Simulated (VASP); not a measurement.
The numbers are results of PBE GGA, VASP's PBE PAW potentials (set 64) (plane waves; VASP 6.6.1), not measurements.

The input files of a VASP run:

### INCAR
```
! general
SYSTEM  =  Li
PREC    =  Accurate
ENCUT   =  520   ! plane-wave cut-off (eV)
LREAL   =  F
LASPH   =  T   ! aspherical one-centre terms

! electronic loop
EDIFF   =  1E-6   ! SCF stop (eV)
NELM    =  100   ! most electronic steps
ALGO    =  Normal   ! blocked Davidson

! smearing
ISMEAR  =  0   ! Gaussian
SIGMA   =  0.05   ! width (eV)

! functional
GGA     =  PE   ! PBE

! ions
ISIF    =  2

! output
LWAVE   =  F
LCHARG  =  F
```

### KPOINTS
```
Automatic mesh
0
Gamma
1 1 1
0 0 0
```

**POSCAR**
```
Li
1.77990
 -1.0000000000   1.0000000000   1.0000000000
  1.0000000000  -1.0000000000   1.0000000000
  1.0000000000   1.0000000000  -1.0000000000
Li
1
Cart
  0.0000000000   0.0000000000   0.0000000000
```

POTCAR, in this order: Li_sv (PBE.64 set). Program: vasp_std.

The resulting files:

**OSZICAR**
```
       N       E                     dE             d eps       ncg     rms          rms(c)
DAV:   1    -0.296977784739E+01   -0.29698E+01   -0.91608E+02    10   0.286E+02
DAV:   2    -0.401596614943E+01   -0.10462E+01   -0.10462E+01    20   0.572E+01
DAV:   3    -0.403290141450E+01   -0.16935E-01   -0.16935E-01    15   0.582E+00
DAV:   4    -0.403302071784E+01   -0.11930E-03   -0.11930E-03    15   0.429E-01
DAV:   5    -0.403302172185E+01   -0.10040E-05   -0.10039E-05    15   0.367E-02    0.717E-01
DAV:   6    -0.403320897091E+01   -0.18725E-03   -0.27409E-04    10   0.197E-01    0.434E-01
DAV:   7    -0.403484865138E+01   -0.16397E-02   -0.88653E-04    10   0.340E-01    0.168E-02
DAV:   8    -0.403489066857E+01   -0.42017E-04   -0.95674E-05    10   0.982E-02    0.633E-03
DAV:   9    -0.403489569264E+01   -0.50241E-05   -0.99681E-06    15   0.249E-02    0.193E-03
DAV:  10    -0.403489558525E+01    0.10739E-06   -0.55806E-08     5   0.341E-03
   1 F= -.40348956E+01 E0= -.40207908E+01  d E =-.282095E-01
```

OUTCAR:
```
------------------------ aborting loop because EDIFF is reached ----------------------------------------
  FORCE on cell =-STRESS in cart. coord.  units (eV):
  Direction    XX          YY          ZZ          XY          YZ          ZX
  --------------------------------------------------------------------------------------
  Total       -1.1397573     -1.1397573     -1.1397573     -0.0000000     -0.0000000      0.0000000
  in kB      -80.9610585    -80.9610585    -80.9610585     -0.0000000     -0.0000000      0.0000000
  external PRESSURE =     -80.9610585 kB  Pullay stress =       0.0000000 kB
  volume of cell :       22.56
      direct lattice vectors                 reciprocal lattice vectors
    -1.779900000  1.779900000  1.779900000     0.000000000  0.280914658  0.280914658
     1.779900000 -1.779900000  1.779900000     0.280914658  0.000000000  0.280914658
     1.779900000  1.779900000 -1.779900000     0.280914658  0.280914658  0.000000000
 POSITION                                       TOTAL-FORCE (eV/Angst)
 -----------------------------------------------------------------------------------
      0.00000      0.00000      0.00000        -0.000000     -0.000000      0.000000
 -----------------------------------------------------------------------------------
    total drift:                               -0.000000     -0.000000      0.000000
  FREE ENERGIE OF THE ION-ELECTRON SYSTEM (eV)
  ---------------------------------------------------
  free  energy   TOTEN  =        -4.0348955853 eV

  energy  without entropy=       -4.0066861061  energy(sigma->0) =       -4.02079085
```
(Selected blocks of OUTCAR.)

The compound is Li in the bcc structure. The cell was not relaxed at this level. The k-mesh is the Γ point alone (spacing up to 2.50 per Å, 2π included), which can't sample the partly filled band of a metal. The energy and pressure are therefore far from converged and aren't those of bulk Li; a dense k-mesh is needed.
